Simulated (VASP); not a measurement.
# CaMg3 (Pm-3m) in VASP: notebook, part 2 of 2

VASP 6.6.1. Earlier steps stand in the parts before.

**4. Single point, PBEsol**

This run uses another cell than the first one, of 27.02 Å³/atom, 1.041 times its volume.

INCAR

```
SYSTEM = CaMg3
PREC     = Accurate       ! precision mode
ENCUT    = 520            ! plane-wave cutoff, eV
EDIFF    = 1E-7           ! SCF threshold, eV
ISMEAR   = 1              ! smearing method
SIGMA    = 0.05           ! smearing width, eV
LREAL    = .FALSE.        ! projectors in reciprocal space
LASPH    = .TRUE.         ! aspherical terms in the spheres
NELM     = 80             ! most SCF steps
ALGO     = Normal         ! electronic algorithm
ISIF     = 2              ! what is computed and relaxed
LWAVE    = .FALSE.        ! write WAVECAR
LCHARG   = .FALSE.        ! write CHGCAR
GGA      = PS             ! functional
NBANDS   = 16             ! bands
```

KPOINTS

```
regular mesh
0
G
  5 5 5
  0 0 0
```

POSCAR

```
CaMg3
1.0
    4.7631509241      0.0000000000      0.0000000000
    0.0000000000      4.7631509241      0.0000000000
    0.0000000000      0.0000000000      4.7631509241
Ca Mg
1 3
Direct
    0.0000000000      0.0000000000      0.0000000000
    0.0000000000      0.5000000000      0.5000000000
    0.5000000000      0.0000000000      0.5000000000
    0.5000000000      0.5000000000      0.0000000000
```

Potentials or basis: VASP PAW PBE potentials, release 64 (Ca_sv, Mg).

Command:

```bash
> cat potpaw_PBE.64/Ca_sv/POTCAR potpaw_PBE.64/Mg/POTCAR > POTCAR
> mpirun -np 1 vasp_std > vasp.out
```

OUTCAR:

```text
SYSTEM = CaMg3
   PREC = Accurate
   ENCUT = 520
   EDIFF = 1E-7
   ISMEAR = 1
   LREAL = .FALSE.
   LASPH = .TRUE.
   NELM = 80
   ISIF = 2
   GGA = PS

 ion  position               nearest neighbor table
   1  0.000  0.000  0.000-   2 3.37   3 3.37   4 3.37   2 3.37   3 3.37   2 3.37   4 3.37   2 3.37
                             3 3.37   4 3.37   3 3.37   4 3.37
   2  0.000  0.500  0.500-   1 3.37   3 3.37   4 3.37   1 3.37   4 3.37   1 3.37   3 3.37   1 3.37
                             3 3.37   4 3.37   4 3.37   3 3.37
   3  0.500  0.000  0.500-   1 3.37   2 3.37   4 3.37   1 3.37   4 3.37   2 3.37   4 3.37   4 3.37
                             1 3.37   2 3.37   1 3.37   2 3.37
   4  0.500  0.500  0.000-   1 3.37   2 3.37   3 3.37   2 3.37   3 3.37   1 3.37   3 3.37   3 3.37
                             1 3.37   2 3.37   2 3.37   1 3.37

  LATTYP: Found a simple cubic cell.
 ALAT       =     4.7631509241

  Lattice vectors:

 A1 = (   4.7631509241,   0.0000000000,   0.0000000000)
 A2 = (   0.0000000000,   4.7631509241,   0.0000000000)
 A3 = (   0.0000000000,   0.0000000000,   4.7631509241)

Analysis of symmetry for initial positions (statically):
=====================================================================
 Subroutine PRICEL returns:
 Original cell was already a primitive cell.

 Routine SETGRP: Setting up the symmetry group for a
 simple cubic supercell.

 Subroutine GETGRP returns: Found 48 space group operations
 (whereof 48 operations were pure point group operations)
 out of a pool of 48 trial point group operations.

The static configuration has the point symmetry O_h .

Analysis of symmetry for dynamics (positions and initial velocities):
=====================================================================
 Subroutine PRICEL returns:
 Original cell was already a primitive cell.

 Routine SETGRP: Setting up the symmetry group for a
 simple cubic supercell.

 Subroutine GETGRP returns: Found 48 space group operations
 (whereof 48 operations were pure point group operations)
 out of a pool of 48 trial point group operations.

The dynamic configuration has the point symmetry O_h .

 Subroutine INISYM returns: Found 48 space group operations
 (whereof 48 operations are pure point group operations),
 and found     1 'primitive' translations

----------------------------------------------------------------------------------------

                                     Primitive cell

  volume of cell :     108.0645

  direct lattice vectors                    reciprocal lattice vectors
     4.763150924  0.000000000  0.000000000     0.209945059  0.000000000  0.000000000
     0.000000000  4.763150924  0.000000000     0.000000000  0.209945059  0.000000000
     0.000000000  0.000000000  4.763150924     0.000000000  0.000000000  0.209945059

  length of vectors
     4.763150924  4.763150924  4.763150924     0.209945059  0.209945059  0.209945059

  position of ions in fractional coordinates (direct lattice)
     0.000000000  0.000000000  0.000000000
     0.000000000  0.500000000  0.500000000
     0.500000000  0.000000000  0.500000000
     0.500000000  0.500000000  0.000000000

  ion indices of the primitive-cell ions
   primitive index   ion index
                 1           1
                 2           2
[... 33 lines left out ...]
  0.400000  0.000000  0.000000      6.000000
  0.200000  0.200000  0.000000     12.000000
  0.400000  0.200000  0.000000     24.000000
  0.400000  0.400000  0.000000     12.000000
  0.200000  0.200000  0.200000      8.000000
  0.400000  0.200000  0.200000     24.000000
  0.400000  0.400000  0.200000     24.000000
  0.400000  0.400000  0.400000      8.000000
   k-points           NKPTS =     10   k-points in BZ     NKDIM =     10   number of bands    NBANDS=     16
   number of dos      NEDOS =    301   number of ions     NIONS =      4
   total plane-waves  NPLWV =  46656
   dimension x,y,z NGX =    36 NGY =   36 NGZ =   36
   dimension x,y,z NGXF=    72 NGYF=   72 NGZF=   72
   ions per type =               1   3
   NGX,Y,Z   is equivalent  to a cutoff of  12.56, 12.56, 12.56 a.u.
   NGXF,Y,Z  is equivalent  to a cutoff of  25.13, 25.13, 25.13 a.u.
 SYSTEM =  CaMg3
   PREC   = accura    normal or accurate (medium, high low for compatibility)
   ISTART =      0    job   : 0-new  1-cont  2-samecut
   ICHARG =      2    charge: 1-file 2-atom 10-const
   ISPIN  =      1    spin polarized calculation?
   LNONCOLLINEAR =      F non collinear calculations
   LSORBIT =      F    spin-orbit coupling
   LASPH  =      T    aspherical Exc in radial PAW
   ENCUT  =  520.0 eV  38.22 Ry    6.18 a.u.   8.86  8.86  8.86*2*pi/ulx,y,z
   NELM   =     80;   NELMIN=  2; NELMDL= -5     # of ELM steps
   EDIFF  = 0.1E-06   stopping-criterion for ELM
   LREAL  =      F    real-space projection
   EDIFFG = 0.1E-05   stopping-criterion for IOM
   NSW    =      0    number of steps for IOM
   IBRION =     -1    ionic relax: 0-MD 1-quasi-New 2-CG
   NFREE  =      0    steps in history (QN), initial steepest desc. (CG)
   ISIF   =      2    stress and relaxation
   ISYM   =      2    0-nonsym 1-usesym 2-fastsym
   POTIM  = 0.5000    time-step for ionic-motion
   TEBEG  =    0.0;   TEEND  =   0.0 temperature during run
   PSTRESS=    0.0 pullay stress
   NELECT =      16.0000    total number of electrons
   NUPDOWN=      -1.0000    fix difference up-down
   EMIN   =  10.00;   EMAX   =-10.00  energy-range for DOS
   EFERMI =   0.00;   METHOD = LEGACY
   ISMEAR =     1;   SIGMA  =   0.05  broadening in eV -4-tet -1-fermi 0-gaus
   EFERMI_NEDOS =   21; number of points for ismear=-14 and -15
   IALGO  =     38    algorithm
   IMIX   =      4    mixing-type and parameters
     AMIX     =   0.40;   BMIX     =  1.00
     AMIX_MAG =   1.60;   BMIX_MAG =  1.00
  volume/ion in A,a.u.               =      27.02       182.31
  Fermi-wavevector in a.u.,A,eV,Ry     =   0.866072  1.636638 10.205459  0.750080
  Thomas-Fermi vector in A             =   1.984407
   LORBIT       =      0    0 simple, 1 ext, 2 COOP (PROOUT), +10 PAW based schemes
   GGA     = PS    functional components
   LHFCALC =     F    Hartree Fock is set to
   AEXX    =    0.0000 exact exchange contribution
   IVDW    =     0    specifies the selected vdW correction
   LEPSILON=     F    determine dielectric tensor
   LRPA    =     F    only Hartree local field effects (RPA)
 non-spin polarized calculation
 Methfessel and Paxton  Order N= 1 SIGMA  =   0.05
  energy-cutoff  :      520.00
  volume of cell :      108.06
 maximum number of plane-waves:      2945
 NGX is ok and might be reduce to    36
   NGX = 17   NGY = 17   NGZ = 17

 number of electron      15.9999995 magnetization

 Free energy of the ion-electron system (eV)
  ---------------------------------------------------
  ext. energy  EPLUGINS =         0.00000000
  ---------------------------------------------------
  free energy    TOTEN  =        -7.44770735 eV

  energy without entropy =       -7.44591867  energy(sigma->0) =       -7.44711112

 E-fermi :   2.3299     XC(G=0):  -8.3765

 val. band max:        2.2634892154   @ k =   0.4000   0.4000   0.4000
 cond. band min:       2.3497073934   @ k =   0.4000   0.2000   0.0000
 fundamental gap:      0.0862181780
 Fermi energy:         2.3299261540

 k-point     1 :       0.0000    0.0000    0.0000
  band No.  band energies     occupation
      1     -38.8187      2.00000
      2     -19.9307      2.00000
      3     -19.9307      2.00000
      4     -19.9307      2.00000
      5      -3.6329      2.00000
      6       1.9311      2.00000
[... 167 lines left out ...]
      3     -19.9388      2.00000
      4     -19.9388      2.00000
      5      -0.6186      2.00000
      6       0.4592      2.00000
[... 8 lines left out ...]
     15       7.0995      0.00000
     16       7.0998      0.00000

------------------------ aborting loop because EDIFF is reached ----------------------------------------

  FORCE on cell =-STRESS in cart. coord.  units (eV):
  Direction    XX          YY          ZZ          XY          YZ          ZX
  --------------------------------------------------------------------------------------
  -------------------------------------------------------------------------------------
  Total       -0.3896278     -0.3896278     -0.3896278      0.0000000      0.0000000      0.0000000
  in kB       -5.7766689     -5.7766689     -5.7766689      0.0000000      0.0000000      0.0000000
  external PRESSURE =      -5.7766689 kB  Pullay stress =       0.0000000 kB

 VOLUME and BASIS-vectors are now :
 -----------------------------------------------------------------------------
  energy-cutoff  :      520.00
  volume of cell :      108.06
      direct lattice vectors                 reciprocal lattice vectors
     4.763150924  0.000000000  0.000000000     0.209945059  0.000000000  0.000000000
     0.000000000  4.763150924  0.000000000     0.000000000  0.209945059  0.000000000
     0.000000000  0.000000000  4.763150924     0.000000000  0.000000000  0.209945059

 POSITION                                       TOTAL-FORCE (eV/Angst)
 -----------------------------------------------------------------------------------
      0.00000      0.00000      0.00000         0.000000      0.000000      0.000000
      0.00000      2.38158      2.38158         0.000000      0.000000      0.000000
      2.38158      0.00000      2.38158         0.000000      0.000000      0.000000
      2.38158      2.38158      0.00000         0.000000      0.000000      0.000000
 -----------------------------------------------------------------------------------
    total drift:                               -0.000000     -0.000000     -0.000000

  FREE ENERGIE OF THE ION-ELECTRON SYSTEM (eV)
  ---------------------------------------------------
  free  energy   TOTEN  =        -7.4477073483 eV

  energy  without entropy=       -7.4459186680  energy(sigma->0) =       -7.44711112
```

Wall time 20 s (1 thread of AMD EPYC 9R45 (Zen 5), shared host); peak memory 0.17 GiB.

Results:

```yaml
Free_energy: -7.4477 eV
Pressure: -0.6 GPa
Band_gap_on_the_k_mesh: zero (band 8 reaches 2.77 eV, above the bottom of band 9 at 1.76 eV)
```

Levels at points of the mesh, in eV from the Fermi level:
```
           k point  band 3  band 4  band 5  band 6  band 7  band 8  band 9  band 10  band 11  band 12
(0.00, 0.00, 0.00)  -22.26  -22.26   -5.96   -0.40   -0.40    0.27    0.27     0.27     2.09     2.57
```

Caveat: the PAW data sets were made with another functional, which shifts forces and pressure a little.

**5. Summary**

| cell | gap on the mesh (eV) | pressure (GPa) |
| --- | --- | --- |
| a = 4.700 Å, 4 atoms | none | 0.7 |
| a = 4.732 Å, 4 atoms | none | 0.0 |
| a = 4.763 Å, 4 atoms | none | -0.6 |

Alike in all rows: task single point; level PBEsol; potentials or basis VASP PAW PBE potentials, release 64 (Ca_sv, Mg); no spin polarisation; k mesh 5 × 5 × 5; cutoff (eV) 520; smearing methfessel-paxton 0.05 eV.

Caveats: the PAW data sets were made with another functional, which shifts forces and pressure a little.

Total energies depend on the potentials used, so only differences within one code and one set of settings carry meaning.
